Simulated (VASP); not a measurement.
These are PBE GGA, VASP's PBE PAW potentials (set 64) (plane waves; VASP) values and carry that method's errors.

A VASP calculation is set up with these files.

File KPOINTS:
```
Automatic
0
G
  5 5 1
0 0 0
```

File POSCAR:
```
MoSe2
1
    1.6649040000    -2.8836990000     0.0000000000
    1.6649040000     2.8836990000     0.0000000000
    0.0000000000     0.0000000000    13.0864530000
Mo Se
2 4
Direct
  0.3333330000   0.6666670000   0.2500000000
  0.6666670000   0.3333330000   0.7500000000
  0.3333330000   0.6666670000   0.8790000000
  0.6666670000   0.3333330000   0.3790000000
  0.6666670000   0.3333330000   0.1210000000
  0.3333330000   0.6666670000   0.6210000000
```

INCAR:
```
ALGO=Normal
EDIFF=1E-6
ENCUT=300
GGA=PE
ISIF=2
ISMEAR=-1
LASPH=.TRUE.
LCHARG=.FALSE.
LMAXMIX=4
LREAL=.FALSE.
LWAVE=.FALSE.
NELM=100
PREC=Accurate
SIGMA=0.02
SYSTEM=MoSe2
```

POTCAR, in this order: Mo_sv Se (PBE.64 set). Program: vasp_std.

The resulting files:

File OSZICAR:
```
       N       E                     dE             d eps       ncg     rms          rms(c)
DAV:   1     0.295017269424E+03    0.29502E+03   -0.22364E+04   406   0.102E+03
DAV:   2    -0.243148137794E+02   -0.31933E+03   -0.31175E+03   400   0.299E+02
DAV:   3    -0.415447531033E+02   -0.17230E+02   -0.17091E+02   382   0.585E+01
DAV:   4    -0.419699151712E+02   -0.42516E+00   -0.42341E+00   405   0.860E+00
DAV:   5    -0.419764444439E+02   -0.65293E-02   -0.65256E-02   390   0.103E+00    0.228E+01
DAV:   6    -0.407762169490E+02    0.12002E+01   -0.19648E+01   348   0.215E+01    0.762E+00
DAV:   7    -0.402376849397E+02    0.53853E+00   -0.12998E+01   348   0.152E+01    0.626E+00
DAV:   8    -0.398617177834E+02    0.37597E+00   -0.17271E+00   407   0.622E+00    0.160E+00
DAV:   9    -0.398636714027E+02   -0.19536E-02   -0.14424E-01   406   0.183E+00    0.934E-01
DAV:  10    -0.398586111674E+02    0.50602E-02   -0.34494E-02   399   0.996E-01    0.148E-01
DAV:  11    -0.398588748364E+02   -0.26367E-03   -0.89487E-04   374   0.162E-01    0.554E-02
DAV:  12    -0.398588730896E+02    0.17467E-05   -0.30462E-04   399   0.980E-02    0.163E-02
DAV:  13    -0.398588895716E+02   -0.16482E-04   -0.28765E-05   373   0.278E-02    0.937E-03
DAV:  14    -0.398588909956E+02   -0.14241E-05   -0.60098E-06   358   0.123E-02    0.138E-03
DAV:  15    -0.398588911606E+02   -0.16497E-06   -0.35640E-07   254   0.295E-03
   1 F= -.39858891E+02 E0= -.39858891E+02  d E =-.608825E-10
```

File OUTCAR:
```
------------------------ aborting loop because EDIFF is reached ----------------------------------------
  FORCE on cell =-STRESS in cart. coord.  units (eV):
  Direction    XX          YY          ZZ          XY          YZ          ZX
  --------------------------------------------------------------------------------------
  Total       -0.8906754     -0.8906758     -0.8298711      0.0000000      0.0000000      0.0000000
  in kB      -11.3563547    -11.3563601    -10.5810833      0.0000000      0.0000000      0.0000000
  external PRESSURE =     -11.0979327 kB  Pullay stress =       0.0000000 kB
  volume of cell :      125.66
      direct lattice vectors                 reciprocal lattice vectors
     1.664904000 -2.883699000  0.000000000     0.300317616 -0.173388415  0.000000000
     1.664904000  2.883699000  0.000000000     0.300317616  0.173388415  0.000000000
     0.000000000  0.000000000 13.086453000     0.000000000  0.000000000  0.076414900
  FREE ENERGIE OF THE ION-ELECTRON SYSTEM (eV)
  ---------------------------------------------------
  free  energy   TOTEN  =       -39.8588911606 eV

  energy  without entropy=      -39.8588911605  energy(sigma->0) =      -39.85889116
```
(Selected blocks of OUTCAR.)

At this cut-off the stress carries a Pulay error, which pulls relaxed volumes low.

The structure is a typed MoSe2 crystal. The cell was not relaxed at this level. The k-mesh is coarse (spacing up to 0.48 per Å, 2π included), so the numbers may not be converged in it.
